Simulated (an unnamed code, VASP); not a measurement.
# Sn2SeS2 (1T-SnSSe under honeycomb SnS, AA) in two plane-wave programs, part 2 of 2

Aim: how closely do two programs agree when they are given the same cell, functional and k mesh? The structure shown is the end of the unnamed-code relaxation below.

VASP 6.6.1 and the unnamed code.

So far: The structure; the unnamed code: relaxation, PBE with D4.

## 3. VASP: single point, PBE with D4

Level of this step: PBE with D4; plane waves and PAW (Se, Sn_d, S) (VASP).

The same cell, functional, mesh and smearing now go to VASP, with its own data sets.

Lines of VASP's logs that name or quote its potential files are left out.

INCAR

```
SYSTEM = Sn2SeS2
PREC = Accurate
ENCUT = 400
EDIFF = 1E-06
NELM = 120
ISMEAR = -1
SIGMA = 0.05
LREAL = .FALSE.
ALGO = Normal
GGA = PE
IVDW = 13
NBANDS = 29
LORBIT = 11
LWAVE = .FALSE.
LCHARG = .FALSE.
ISIF = 2
LDIPOL = .TRUE.
IDIPOL = 3
DIPOL = 0.5 0.5 0.493
LVHAR = .TRUE.
LASPH = .TRUE.
GGA_COMPAT = .FALSE.
EFERMI = MIDGAP
NELMDL = -8
KPAR = 2
```

POSCAR

```
Sn2SeS2
1.0
    3.7595082249      0.0000000000      0.0000000000
   -1.8797541125      3.2558296285      0.0000000000
    0.0000000000      0.0000000000     44.0078710176
Se Sn S
1 2 2
Direct
    0.6666666667      0.3333333333      0.4116028758
    0.0000000000      0.0000000000      0.4482519627
    0.3333333333      0.6666666667      0.5787984401
    0.3333333333      0.6666666667      0.4812550262
    0.6666666667      0.3333333333      0.5457201017
```

KPOINTS

```
Automatic mesh
0
Gamma
12 12 1
0 0 0
```

PAW data sets: Se, Sn_d and S (PBE family, release 64).

On the command line:

```sh
$ mpirun -np 2 vasp_std
```

Numbers of over 12 decimals in the logs are rounded to 6 here.

Output:

```text
[banner, memory and clock lines left out]
running    2 mpi-ranks, on    1 nodes
 distrk:  each k-point on    1 cores,    2 groups
 distr:  one band on    1 cores,    1 groups

 POSCAR found type information on POSCAR SeSnS
 POSCAR found :  3 types and       5 ions
 LDA part: xc-table for (Slater+PW92), standard interpolation
 POSCAR, INCAR and KPOINTS ok, starting setup
 FFT: planning ... GRIDC
 FFT: planning ... GRID_SOFT
 FFT: planning ... GRID
 WAVECAR not read
 entering main loop
       N       E                     dE             d eps       ncg     rms          rms(c)
DAV:   1     0.312590623470E+03    0.31259E+03   -0.17539E+04  1454   0.104E+03
DAV:   2     0.187365335653E+02   -0.29385E+03   -0.28779E+03  1463   0.255E+02
DAV:   3    -0.200581660528E+02   -0.38795E+02   -0.38370E+02  1299   0.112E+02
DAV:   4    -0.218304899854E+02   -0.17723E+01   -0.17624E+01  1416   0.271E+01
DAV:   5    -0.218755214436E+02   -0.45031E-01   -0.45010E-01  1490   0.444E+00
DAV:   6    -0.218771687293E+02   -0.16473E-02   -0.16472E-02  1632   0.804E-01
DAV:   7    -0.218771943347E+02   -0.25605E-04   -0.25605E-04  1663   0.947E-02
DAV:   8    -0.218771948808E+02   -0.54614E-06   -0.54633E-06  1485   0.142E-02    0.894E+00
DAV:   9    -0.210803799414E+02    0.79681E+00   -0.14335E+00  1415   0.105E+01    0.638E+00
DAV:  10    -0.210702267647E+02    0.10153E-01   -0.62794E-01  1399   0.387E+00    0.149E+00
DAV:  11    -0.210653339682E+02    0.48928E-02   -0.48319E-02  1444   0.164E+00    0.738E-01
DAV:  12    -0.210643374747E+02    0.99649E-03   -0.94599E-03  1417   0.557E-01    0.224E-01
DAV:  13    -0.210642670558E+02    0.70419E-04   -0.17067E-03  1410   0.232E-01    0.118E-01
DAV:  14    -0.210642393131E+02    0.27743E-04   -0.31959E-04  1273   0.102E-01    0.396E-02
[...]
DAV:  20    -0.210644513373E+02   -0.39753E-04   -0.24710E-06   979   0.374E-03    0.167E-03
DAV:  21    -0.210644694306E+02   -0.18093E-04   -0.65323E-07   916   0.216E-03    0.845E-04
DAV:  22    -0.210644836413E+02   -0.14211E-04   -0.43967E-07   849   0.175E-03    0.887E-04
DAV:  23    -0.210644882003E+02   -0.45590E-05   -0.66889E-08   838   0.943E-04    0.557E-04
DAV:  24    -0.210644928719E+02   -0.46716E-05   -0.10997E-07   807   0.773E-04    0.339E-04
DAV:  25    -0.210644943367E+02   -0.14648E-05   -0.19201E-08   751   0.568E-04    0.174E-04
DAV:  26    -0.210644957188E+02   -0.13821E-05   -0.36117E-08   775   0.445E-04    0.145E-04
DAV:  27    -0.210644959876E+02   -0.26879E-06   -0.73900E-09   711   0.324E-04
   1 F= -.22588765E+02 E0= -.22588760E+02  d E =-.998341E-05
```

From OUTCAR (step 3):

```text
ion  position               nearest neighbor table
   1  0.667  0.333  0.412-   2 2.70   2 2.70   2 2.70
   2  0.000  0.000  0.448-   4 2.61   4 2.61   4 2.61   1 2.70   1 2.70   1 2.70
   3  0.333  0.667  0.579-   5 2.61   5 2.61   5 2.61
   4  0.333  0.667  0.481-   2 2.61   2 2.61   2 2.61
   5  0.667  0.333  0.546-   3 2.61   3 2.61   3 2.61

  LATTYP: Found a hexagonal cell.
 ALAT       =     3.7595082249
 C/A-ratio  =    11.7057520253

 Subroutine GETGRP returns: Found  6 space group operations
 (whereof  6 operations were pure point group operations)

The static configuration has the point symmetry C_3v.

 Found     19 irreducible k-points:

   k-points           NKPTS =     19   k-points in BZ     NKDIM =     19   number of bands    NBANDS=     29

   dimension x,y,z NGX =    28 NGY =   28 NGZ =  288
   dimension x,y,z NGXF=    56 NGYF=   56 NGZF=  576

   ENCUT  =  400.0 eV  29.40 Ry    5.42 a.u.   6.13  6.13 71.77*2*pi/ulx,y,z

   NELECT =      46.0000    total number of electrons

 k-points in reciprocal lattice and weights: Automatic mesh
   0.00000000  0.00000000  0.00000000       0.007
   0.08333333 -0.00000000  0.00000000       0.042
   0.16666667  0.00000000  0.00000000       0.042
   0.25000000  0.00000000  0.00000000       0.042
   0.33333333 -0.00000000  0.00000000       0.042
   0.41666667  0.00000000  0.00000000       0.042
   0.50000000  0.00000000  0.00000000       0.021
   0.08333333  0.08333333  0.00000000       0.042
   0.16666667  0.08333333  0.00000000       0.083
[...]
0.33333333  0.25000000  0.00000000       0.083
   0.33333333  0.33333333  0.00000000       0.014

 dipolmoment           0.000000      0.000000     -0.061591 electrons x Angstroem

 average (electrostatic) potential at core
       1 -60.5166       2-109.9728       3-109.5096       4 -94.0006       5 -94.0813

 E-fermi :  -2.7290

 k-point     1 :       0.0000    0.0000    0.0000
  band No.  band energies     occupation
    ...
     19      -4.1044      2.00000
     20      -4.1044      2.00000
     21      -3.4805      2.00000
     22      -3.2264      1.99990
     23      -3.2264      1.99990
     24      -1.4524      0.00000
     25      -0.7419      0.00000
     26       0.0589      0.00000
     27       1.5732      0.00000
     28       1.5732      0.00000
    ...

 k-point     2 :       0.0833   -0.0000    0.0000
  band No.  band energies     occupation
    ...
     19      -4.3382      2.00000
     20      -4.2041      2.00000
     21      -3.7054      2.00000
     22      -3.3932      2.00000
     23      -3.2392      1.99993
     24      -1.1286      0.00000
     25      -0.5104      0.00000
     26       0.4883      0.00000
     27       1.4208      0.00000
     28       1.4951      0.00000
    ...

 k-point     3 :       0.1667    0.0000    0.0000
  band No.  band energies     occupation
    ...
     19      -4.5296      2.00000
     20      -4.4380      2.00000
     21      -4.3143      2.00000
     22      -3.3825      2.00000
     23      -3.3039      1.99998
     24      -0.9095      0.00000
     25      -0.2575      0.00000
     26       0.8012      0.00000
     27       1.0461      0.00000
     28       1.9209      0.00000
    ...

  DFT-D4 for vdW energy calculation

  Edisp (eV):   -1.52427

  Total      -0.07034    -0.07034     0.00436     0.00000     0.00000     0.00000
  in kB      -0.20922    -0.20922     0.01297     0.00000     0.00000     0.00000
  external pressure =       -0.14 kB  Pullay stress =        0.00 kB

  energy-cutoff  :      400.00
  volume of cell :      538.67
      direct lattice vectors                 reciprocal lattice vectors
     3.759508225  0.000000000  0.000000000     0.265992236  0.153570689  0.000000000
    -1.879754112  3.255829628  0.000000000     0.000000000  0.307141378  0.000000000
     0.000000000  0.000000000 44.007871018     0.000000000  0.000000000  0.022723208

 POSITION                                       TOTAL-FORCE (eV/Angst)
 -----------------------------------------------------------------------------------
      1.87975      1.08528     18.11377        -0.000000      0.000000     -0.007756
      0.00000      0.00000     19.72661        -0.000000      0.000000      0.005555
     -0.00000      2.17055     25.47169        -0.000000     -0.000000      0.015825
     -0.00000      2.17055     21.17901         0.000000      0.000000     -0.003383
      1.87975      1.08528     24.01598        -0.000000      0.000000     -0.010241
 -----------------------------------------------------------------------------------
    total drift:                               -0.000000      0.000000     -0.003397

  FREE ENERGIE OF THE ION-ELECTRON SYSTEM (eV)
  ---------------------------------------------------
  free  energy   TOTEN  =       -22.5887650035 eV

  energy  without entropy=      -22.5887550201  energy(sigma->0) =      -22.58876001

 vacuum level on the upper side and lower side of the slab         1.905         2.816

 total charge
# of ion       s       p       d       tot
------------------------------------------
    1        1.483   2.322   0.027   3.832
    2        1.040   1.011  10.113  12.165
    3        1.300   0.857   9.995  12.152
    4        1.366   2.317   0.000   3.683
    5        1.366   2.310   0.000   3.676
--------------------------------------------------
tot          6.556   8.817  20.134  35.507

[... 3 further parts left out ...]
```

## 4. Comparison

Known differences besides the potentials themselves: the unnamed code cuts the interaction across the vacuum, VASP repeats the sheet with a dipole correction (LDIPOL); the data sets hold 56 valence electrons in the unnamed code (on its default PAW (the set named soft_2) files) and 46 in VASP; the cutoff is 420 eV in the unnamed code and 400 eV in VASP. Total energies have different zeros and are not compared.

Compared:

| quantity | unnamed code | VASP | difference |
| --- | --- | --- | --- |
| gap on the k mesh (eV) | 0.927 | 0.923 | +0.004 |

The largest component of a force difference here is 17 meV/Å. A gap on the mesh is an upper bound, since the band edges may lie between its points. Where the cell holds vacuum, a pressure given here is an average over it and none of the material.

## 5. Results

| Property | Result |
| --- | --- |
| difference in gap on the k mesh (single point, PBE with D4) | 0.0041 eV |

What this shows: The difference in gap on the k mesh is 0.0041 eV (single point, PBE with D4), within the 0.08 eV picked in this series as the mark of a large difference. The data sets hold unlike numbers of valence electrons (56 in the unnamed code and 46 in VASP), so part of the differences may come from the potentials. Such differences can come from data sets, numerical settings and the points named under the comparisons, not from the functional's error against experiment.

[Lines on the potential files, build, host, timing and source positions are cut from VASP's logs without a mark.]

[Logs are printed without paths, hosts, clocks, repeated set-up lines and the standing remarks that a program may print on its own settings, such as how far it seeks lower states.]

[Hosts, paths, dates, database ids (printed as entryN), source tags and the programs' standing remarks are cut or masked in the printed files.]

[VASP runs that did not converge can be left out without a line of their own.]
